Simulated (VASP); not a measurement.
# BiClO (P4/nmm) in VASP: single point with r2SCAN

Aim: the single point of BiClO with r2SCAN.

Everything below comes from runs of VASP 6.6.1. Logs are shortened: lines on timing, memory, paths and dates and some standing lists are left out, and cuts for length are marked.

## (1) The cell of the first run

The structure is tetragonal, space group P4/nmm (No. 129). The conventional cell has a = 4.103 Å, b = 4.103 Å, c = 6.954 Å, α = 90.00°, β = 90.00°, γ = 90.00°. Within 4.2 Å of Cl (site symmetry 4mm) lie 6 Bi at 3.16 to 3.79 Å and 4 O at 3.26 Å and 8 Cl at 3.46 to 4.10 Å. Within 3.3 Å of O (site symmetry -4m2) lie 4 Bi at 2.40 Å and 4 O at 2.90 Å and 4 Cl at 3.26 Å. Bi (site symmetry 4mm) has 4 O at 2.40 Å and 5 Cl at 3.16 to 3.17 Å within 3.2 Å.

## (2) Single point, r2SCAN

POSCAR reads:

```
BiClO
1.0
    4.1025660000      0.0000000000      0.0000000000
    0.0000000000      4.1025660000      0.0000000000
    0.0000000000      0.0000000000      6.9538490000
Cl O Bi
2 2 2
Direct
    0.0000000000      0.5000000000      0.6350000000
    0.5000000000      0.0000000000      0.3650000000
    0.0000000000      0.0000000000      0.0000000000
    0.5000000000      0.5000000000      0.0000000000
    0.0000000000      0.5000000000      0.1800000000
    0.5000000000      0.0000000000      0.8200000000
```

INCAR.step1 reads:

```
ALGO = Normal
EDIFF = 1E-4
ENCUT = 520
GGA = PE
ISMEAR = -1
LASPH = T
LCHARG = F
LREAL = F
LWAVE = T
NBANDS = 37
NELM = 80
PREC = Accurate
SIGMA = 0.0759
```

INCAR.step2 reads:

```
ALGO = Normal
EDIFF = 1E-7
ENCUT = 520
ISIF = 2
ISMEAR = -1
ISTART = 1
LASPH = T
LCHARG = F
LMIXTAU = T
LREAL = F
LWAVE = F
METAGGA = R2SCAN
NBANDS = 37
NELM = 80
PREC = Accurate
SIGMA = 0.0759
```

KPOINTS reads:

```
k-points
0
Gamma
  6 6 4
```

Potentials or basis: VASP PAW PBE potentials, release 64 (Cl, O, Bi_d).

Run with:

```console
cat potpaw_PBE.64/Cl/POTCAR potpaw_PBE.64/O/POTCAR potpaw_PBE.64/Bi_d/POTCAR > POTCAR
cp INCAR.step1 INCAR
mpirun -np 1 vasp_std > vasp.out
cp INCAR.step2 INCAR
mpirun -np 1 vasp_std > vasp.out
```

OUTCAR:

```text
EDIFF = 1E-7
   ENCUT = 520
   ISIF = 2
   ISMEAR = -1
   ISTART = 1
   LASPH = T
   LREAL = F
   METAGGA = R2SCAN
   NELM = 80
   PREC = Accurate

 ion  position               nearest neighbor table
   1  0.000  0.500  0.635-   5 3.16   6 3.17   6 3.17   6 3.17   6 3.17
   2  0.500  0.000  0.365-   6 3.16   5 3.17   5 3.17   5 3.17   5 3.17
   3  0.000  0.000  0.000-   5 2.40   6 2.40   5 2.40   6 2.40
   4  0.500  0.500  0.000-   5 2.40   6 2.40   6 2.40   5 2.40
   5  0.000  0.500  0.180-   3 2.40   4 2.40   3 2.40   4 2.40   1 3.16   2 3.17   2 3.17   2 3.17
                             2 3.17   6 3.83   6 3.83   6 3.83   6 3.83
   6  0.500  0.000  0.820-   3 2.40   4 2.40   4 2.40   3 2.40   2 3.16   1 3.17   1 3.17   1 3.17
                             1 3.17   5 3.83   5 3.83   5 3.83   5 3.83

  LATTYP: Found a simple tetragonal cell.
 ALAT       =     4.1025660000
 C/A-ratio  =     1.6949999098

  Lattice vectors:

 A1 = (   4.1025660000,   0.0000000000,   0.0000000000)
 A2 = (   0.0000000000,   4.1025660000,   0.0000000000)
 A3 = (   0.0000000000,   0.0000000000,   6.9538490000)

Analysis of symmetry for initial positions (statically):
=====================================================================
 Subroutine PRICEL returns:
 Original cell was already a primitive cell.

 Routine SETGRP: Setting up the symmetry group for a
 simple tetragonal supercell.

 Subroutine GETGRP returns: Found 16 space group operations
 (whereof  8 operations were pure point group operations)
 out of a pool of 16 trial point group operations.

The static configuration has the point symmetry D_2d.
 The point group associated with its full space group is D_4h.

Analysis of symmetry for dynamics (positions and initial velocities):
=====================================================================
 Subroutine PRICEL returns:
 Original cell was already a primitive cell.

 Routine SETGRP: Setting up the symmetry group for a
 simple tetragonal supercell.

 Subroutine GETGRP returns: Found 16 space group operations
 (whereof  8 operations were pure point group operations)
 out of a pool of 16 trial point group operations.

The dynamic configuration has the point symmetry D_2d.
 The point group associated with its full space group is D_4h.

 Subroutine INISYM returns: Found 16 space group operations
 (whereof  8 operations are pure point group operations),
 and found     1 'primitive' translations

----------------------------------------------------------------------------------------

                                     Primitive cell

  volume of cell :     117.0406

  direct lattice vectors                    reciprocal lattice vectors
     4.102566000  0.000000000  0.000000000     0.243749887  0.000000000  0.000000000
     0.000000000  4.102566000  0.000000000     0.000000000  0.243749887  0.000000000
     0.000000000  0.000000000  6.953849000     0.000000000  0.000000000  0.143805251

  length of vectors
     4.102566000  4.102566000  6.953849000     0.243749887  0.243749887  0.143805251

  position of ions in fractional coordinates (direct lattice)
     0.000000000  0.500000000  0.635000000
     0.500000000  0.000000000  0.365000000
     0.000000000  0.000000000  0.000000000
     0.500000000  0.500000000  0.000000000
     0.000000000  0.500000000  0.180000000
     0.500000000  0.000000000  0.820000000

  ion indices of the primitive-cell ions
   primitive index   ion index
                 1           1
                 2           2
                 3           3
                 4           4
                 5           5
                 6           6

----------------------------------------------------------------------------------------

 KPOINTS: k-points

Automatic generation of k-mesh.
 Grid dimensions read from file:
 generate k-points for:    6    6    4

 Generating k-lattice:

  Cartesian coordinates                     Fractional coordinates (reciprocal lattice)
     0.040624981  0.000000000  0.000000000     0.166666667  0.000000000  0.000000000
     0.000000000  0.040624981  0.000000000     0.000000000  0.166666667  0.000000000
     0.000000000  0.000000000  0.035951313     0.000000000  0.000000000  0.250000000

  Length of vectors
     0.040624981  0.040624981  0.035951313

  Shift w.r.t. Gamma in fractional coordinates (k-lattice)
     0.000000000  0.000000000  0.000000000

 Subroutine IBZKPT returns following result:
 ===========================================

 Found     30 irreducible k-points:

 Following reciprocal coordinates:
            Coordinates               Weight
  0.000000  0.000000  0.000000      1.000000
  0.166667  0.000000  0.000000      4.000000
  0.333333  0.000000  0.000000      4.000000
  0.500000  0.000000  0.000000      2.000000
  0.166667  0.166667  0.000000      4.000000
  0.333333  0.166667  0.000000      8.000000
[... 16 lines left out ...]
  0.333333  0.000000  0.500000      4.000000
  0.500000  0.000000  0.500000      2.000000
 [... further k-points ...]
   k-points           NKPTS =     30   k-points in BZ     NKDIM =     30   number of bands    NBANDS=     37
   number of dos      NEDOS =    301   number of ions     NIONS =      6
   total plane-waves  NPLWV =  55296
   dimension x,y,z NGX =    32 NGY =   32 NGZ =   54
   dimension x,y,z NGXF=    64 NGYF=   64 NGZF=  108
   ions per type =               2   2   2
   NGX,Y,Z   is equivalent  to a cutoff of  12.97, 12.97, 12.91 a.u.
   NGXF,Y,Z  is equivalent  to a cutoff of  25.93, 25.93, 25.82 a.u.
 SYSTEM =  unknown system
   PREC   = accura    normal or accurate (medium, high low for compatibility)
   ISTART =      1    job   : 0-new  1-cont  2-samecut
   ICHARG =      0    charge: 1-file 2-atom 10-const
   ISPIN  =      1    spin polarized calculation?
   LNONCOLLINEAR =      F non collinear calculations
   LSORBIT =      F    spin-orbit coupling
   LASPH  =      T    aspherical Exc in radial PAW
   ENCUT  =  520.0 eV  38.22 Ry    6.18 a.u.   7.63  7.63 12.93*2*pi/ulx,y,z
   NELM   =     80;   NELMIN=  2; NELMDL=  0     # of ELM steps
   EDIFF  = 0.1E-06   stopping-criterion for ELM
   LREAL  =      F    real-space projection
   EDIFFG = 0.1E-05   stopping-criterion for IOM
   NSW    =      0    number of steps for IOM
   IBRION =     -1    ionic relax: 0-MD 1-quasi-New 2-CG
   NFREE  =      0    steps in history (QN), initial steepest desc. (CG)
   ISIF   =      2    stress and relaxation
   ISYM   =      2    0-nonsym 1-usesym 2-fastsym
   POTIM  = 0.5000    time-step for ionic-motion
   TEBEG  =    0.0;   TEEND  =   0.0 temperature during run
   PSTRESS=    0.0 pullay stress
   NELECT =      56.0000    total number of electrons
   NUPDOWN=      -1.0000    fix difference up-down
   EMIN   =  10.00;   EMAX   =-10.00  energy-range for DOS
   EFERMI =   0.00;   METHOD = LEGACY
   ISMEAR =    -1;   SIGMA  =   0.08  broadening in eV -4-tet -1-fermi 0-gaus
   EFERMI_NEDOS =   21; number of points for ismear=-14 and -15
   IALGO  =     38    algorithm
   IMIX   =      4    mixing-type and parameters
     AMIX     =   0.40;   BMIX     =  1.00
     AMIX_MAG =   1.60;   BMIX_MAG =  1.00
  volume/ion in A,a.u.               =      19.51       131.64
  Fermi-wavevector in a.u.,A,eV,Ry     =   1.280438  2.419678 22.307059  1.639523
  Thomas-Fermi vector in A             =   2.412866
   LORBIT       =      0    0 simple, 1 ext, 2 COOP (PROOUT), +10 PAW based schemes
   METAGGA = R2SCAN    functional components
   LHFCALC =     F    Hartree Fock is set to
   AEXX    =    0.0000 exact exchange contribution
   IVDW    =     0    specifies the selected vdW correction
   LEPSILON=     F    determine dielectric tensor
   LRPA    =     F    only Hartree local field effects (RPA)
 non-spin polarized calculation
  energy-cutoff  :      520.00
  volume of cell :      117.04
 maximum number of plane-waves:      3172
 NGX is ok and might be reduce to    32
   NGX = 15   NGY = 15   NGZ = 25

 number of electron      56.0000015 magnetization

 Free energy of the ion-electron system (eV)
  ---------------------------------------------------
  ext. energy  EPLUGINS =         0.00000000
  ---------------------------------------------------
  free energy    TOTEN  =      -149.14462100 eV

  energy without entropy =     -149.14462099  energy(sigma->0) =     -149.14462100

 E-fermi :   5.4202     XC(G=0): -10.6763

 val. band max:        4.0240139774   @ k =   0.0000   0.0000   0.5000
 cond. band min:       6.7117447567   @ k =   0.0000   0.0000   0.5000
 fundamental gap:      2.6877307792
 Fermi energy:         5.4201680884

 k-point     1 :       0.0000    0.0000    0.0000
  band No.  band energies     occupation
      1     -18.7349      2.00000
      2     -18.6119      2.00000
      3     -18.6119      2.00000
      4     -18.6118      2.00000
      5     -18.5903      2.00000
      6     -18.5842      2.00000
[... 29 lines left out ...]
     36      14.3962      0.00000
     37      14.4916      0.00000

 k-point     2 :       0.1667    0.0000    0.0000
  band No.  band energies     occupation
      1     -18.7291      2.00000
      2     -18.6105      2.00000
      3     -18.6104      2.00000
      4     -18.6031      2.00000
      5     -18.5977      2.00000
      6     -18.5813      2.00000
[... 29 lines left out ...]
     36      14.5472      0.00000
     37      14.7973      0.00000

 k-point     3 :       0.3333    0.0000    0.0000
  band No.  band energies     occupation
      1     -18.7140      2.00000
      2     -18.6403      2.00000
      3     -18.6062      2.00000
      4     -18.6044      2.00000
      5     -18.5903      2.00000
      6     -18.5894      2.00000
[... 29 lines left out ...]
     36      14.6589      0.00000
     37      14.8755      0.00000

 k-point     4 :       0.5000    0.0000    0.0000
  band No.  band energies     occupation
      1     -18.6855      2.00000
      2     -18.6855      2.00000
      3     -18.5999      2.00000
      4     -18.5999      2.00000
      5     -18.5967      2.00000
      6     -18.5967      2.00000
[... 29 lines left out ...]
     36      14.3564      0.00000
     37      14.9636      0.00000
[... 683 lines left out ...]
      1     -18.7290      2.00000
      2     -18.6107      2.00000
      3     -18.6099      2.00000
      4     -18.6015      2.00000
      5     -18.5975      2.00000
      6     -18.5826      2.00000
[... 29 lines left out ...]
     36      14.3960      0.00000
     37      15.4415      0.00000

 k-point    23 :       0.3333    0.0000    0.5000
  band No.  band energies     occupation
      1     -18.7139      2.00000
      2     -18.6401      2.00000
      3     -18.6062      2.00000
      4     -18.6053      2.00000
      5     -18.5908      2.00000
      6     -18.5908      2.00000
[... 29 lines left out ...]
     36      15.3570      0.00000
     37      15.3800      0.00000

 k-point    24 :       0.5000    0.0000    0.5000
  band No.  band energies     occupation
      1     -18.6853      2.00000
      2     -18.6853      2.00000
      3     -18.6002      2.00000
      4     -18.6002      2.00000
      5     -18.5979      2.00000
      6     -18.5979      2.00000
[... 29 lines left out ...]
     36      14.7736      0.00000
     37      16.0372      0.00000

 [... further k-points ...]

------------------------ aborting loop because EDIFF is reached ----------------------------------------

  FORCE on cell =-STRESS in cart. coord.  units (eV):
  Direction    XX          YY          ZZ          XY          YZ          ZX
  --------------------------------------------------------------------------------------
  -------------------------------------------------------------------------------------
  Total       -5.9210342     -5.9210342     -2.0126669      0.0000000     -0.0000000      0.0000000
  in kB      -81.0534942    -81.0534942    -27.5515533      0.0000000     -0.0000000      0.0000000
  external PRESSURE =     -63.2195139 kB  Pullay stress =       0.0000000 kB

 VOLUME and BASIS-vectors are now :
 -----------------------------------------------------------------------------
  energy-cutoff  :      520.00
  volume of cell :      117.04
      direct lattice vectors                 reciprocal lattice vectors
     4.102566000  0.000000000  0.000000000     0.243749887  0.000000000  0.000000000
     0.000000000  4.102566000  0.000000000     0.000000000  0.243749887  0.000000000
     0.000000000  0.000000000  6.953849000     0.000000000  0.000000000  0.143805251

 POSITION                                       TOTAL-FORCE (eV/Angst)
 -----------------------------------------------------------------------------------
      0.00000      2.05128      4.41569        -0.000000     -0.000000      0.272291
      2.05128      0.00000      2.53815        -0.000000      0.000000     -0.272291
      0.00000      0.00000      0.00000        -0.000000     -0.000000      0.000000
      2.05128      2.05128      0.00000        -0.000000      0.000000      0.000000
      0.00000      2.05128      1.25169        -0.000000     -0.000000     -1.057760
      2.05128      0.00000      5.70216         0.000000     -0.000000      1.057760
 -----------------------------------------------------------------------------------
    total drift:                                0.000000     -0.000000      0.000000

  FREE ENERGIE OF THE ION-ELECTRON SYSTEM (eV)
  ---------------------------------------------------
  free  energy   TOTEN  =      -149.1446209960 eV

  energy  without entropy=     -149.1446209943  energy(sigma->0) =     -149.14462100
```

It took 11 min on 1 thread of AMD EPYC 7R43 (Zen 3), shared host; peak memory 0.27 GiB.

What came out:

```yaml
Free_energy: -149.1446 eV
Pressure: -6.3 GPa
Largest_force: 1.058 eV/Å
Band_gap_on_the_k_mesh: 2.69 eV
```

Forces on the atoms (eV/Å):
```
Cl   0.000  0.000  0.272
Cl   0.000  0.000 -0.272
O    0.000  0.000  0.000
O    0.000  0.000  0.000
Bi   0.000  0.000 -1.058
Bi   0.000  0.000  1.058
```

Stress tensor (GPa, compression positive):
```
-8.11  0.00  0.00
 0.00 -8.11  0.00
 0.00  0.00 -2.76
```

Levels at points of the mesh, in eV from the valence-band top:
```
           k point  band 25  band 26  band 27  band 28  band 29  band 30  band 31  band 32
(0.00, 0.00, 0.00)    -1.37    -1.06    -1.06    -0.69     3.39     4.24     5.17     5.17
(0.50, 0.00, 0.00)    -0.88    -0.88    -0.37    -0.37     4.62     4.62     5.11     5.11
(0.50, 0.50, 0.00)    -0.61    -0.61    -0.45    -0.45     4.30     4.30     6.10     6.10
(0.00, 0.00, 0.50)    -0.76    -0.75    -0.75     0.00     2.69     3.13     5.49     5.49
(0.50, 0.00, 0.50)    -0.54    -0.54    -0.50    -0.50     4.38     4.38     5.24     5.24
(0.50, 0.50, 0.50)    -1.55    -1.55    -0.64    -0.64     4.29     4.29     6.07     6.07
```

Caveat: the stress differs along the axes, from -8 to -3 GPa; the PAW data sets were made with another functional, which shifts forces and pressure a little; spin-orbit coupling is left out, which moves the levels of the heavy elements.
